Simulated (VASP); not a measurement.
Write the native input for VASP 6.6.1 that does the following.

```
Task                   : single point
Functional             : PBEsol
Potentials or basis    : VASP PAW PBE potentials, release 64 (Th, Si)
Cutoff                 : 520 eV
k mesh                 : 8 × 8 × 8
Occupations            : gaussian, width 0.05 eV
Spin                   : no spin polarisation
Dipole correction      : no
Further INCAR settings : ALGO = Normal; EDIFF = 1e-07; NBANDS = 21
```

The structure of Th2Si lies in POSCAR:

```
Th2Si
1.0
    0.0000000000      3.4746373225      3.4746373225
    3.4746373225      0.0000000000      3.4746373225
    3.4746373225      3.4746373225      0.0000000000
Th Si
2 1
Direct
    0.2500000000      0.2500000000      0.2500000000
    0.7500000000      0.7500000000      0.7500000000
    0.0000000000      0.0000000000      0.0000000000
```

The cell comes from a database or a generator and needn't be the stable form of this composition.

These files were run (other wordings do the same):

INCAR

```
  PREC = Accurate
  ENCUT = 520
  EDIFF = 1E-7
  ISMEAR = 0
  SIGMA = 0.05
  LREAL = F
  LASPH = T
  NELM = 100
  ALGO = Normal
  ISIF = 2
  LWAVE = F
  LCHARG = F
  GGA = PS
  NBANDS = 21
```

KPOINTS

```
regular mesh
0
Gamma
  8 8 8
```

Potentials or basis: VASP PAW PBE potentials, release 64 (Th, Si).

Launch:

```bash
$ cat potpaw_PBE.64/Th/POTCAR potpaw_PBE.64/Si/POTCAR > POTCAR
$ mpirun -np 1 vasp_std > vasp.out
```

It gave:

* Pressure: 0.4 GPa
* Band gap on the k mesh: none (metal or under the smearing width)

Caveat: the PAW data sets were made with another functional, which shifts forces and pressure a little; spin-orbit coupling is left out, which moves the levels of the heavy elements.

It took 110 s on 1 thread of AMD EPYC 7R13 Processor (Zen 3) (shared host), peak memory 0.22 GiB.
